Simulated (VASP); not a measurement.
Here is a VASP 6.6.1 calculation.

INCAR

```
SYSTEM = LuSb
  ALGO = Normal
  EDIFF = 1E-6
  EDIFFG = -0.005
  ENCUT = 600
  GGA = PE
  IBRION = 2
  ISIF = 3
  ISMEAR = -1
  LASPH = .True.
  LCHARG = .False.
  LREAL = .False.
  LWAVE = .False.
  NELM = 100
  NSW = 80
  PREC = Accurate
  SIGMA = 0.02
```

Contents of KPOINTS:

```
k-points
0
Gamma
  6 6 6
  0 0 0
```

POSCAR

```
LuSb
1.0
    0.0000000000      3.4130860000      3.4130860000
    3.4130860000      0.0000000000      3.4130860000
    3.4130860000      3.4130860000      0.0000000000
Lu Sb
1 1
Direct
    0.0000000000      0.0000000000      0.0000000000
    0.5000000000      0.5000000000      0.5000000000
```

Potentials or basis: VASP PAW PBE potentials, release 64 (Lu, Sb).

Command:

```bash
$ cat potpaw_PBE.64/Lu/POTCAR potpaw_PBE.64/Sb/POTCAR > POTCAR
$ mpirun -np 1 vasp_std > vasp.out
```

Question: Estimate the space group after relaxing (to 0.05 Å).

Answer: Fm-3m (No. 225).

Question: Estimate the relaxed volume.

Answer: 28.45 Å³/atom.

Step by step:
```csv
step,energy change (eV),largest force (eV/Å),pressure (GPa),volume (Å³)
1,0.0000,0.0000,-10.47,79.52
2,-0.9367,0.0000,4.36,53.20
3,-0.9861,0.0000,0.15,56.66
4,-0.9863,0.0000,-0.13,57.06
5,-0.9863,0.0000,-0.18,57.06
6,-0.9863,0.0000,-0.14,57.06
7,-0.9863,0.0000,-0.21,57.06
8,-0.9863,0.0000,-0.19,57.06
9,-0.9863,0.0000,-0.19,57.06
10,-0.9863,0.0000,-0.18,57.06
11,-0.9863,0.0000,-0.17,57.06
12,-0.9863,0.0000,-0.16,57.05
13,-0.9863,0.0000,-0.15,57.05
14,-0.9863,0.0000,-0.13,57.05
15,-0.9863,0.0000,-0.18,57.04
16,-0.9863,0.0000,-0.13,57.02
17,-0.9863,0.0000,-0.11,56.98
18,-0.9863,0.0000,-0.01,56.90
```

Caveat: the volume moved by over 15 % at a fixed basis, so the end points are rough. The run has no spin-orbit coupling, so splittings on Lu, Sb are missing.

Time and hardware: the PBE cell relaxation behind this (2 atoms in its input) took 2.7 min of wall time on one MPI rank of Intel Xeon 6975P-C (Granite Rapids). The host was shared with other jobs, which can slow a run.
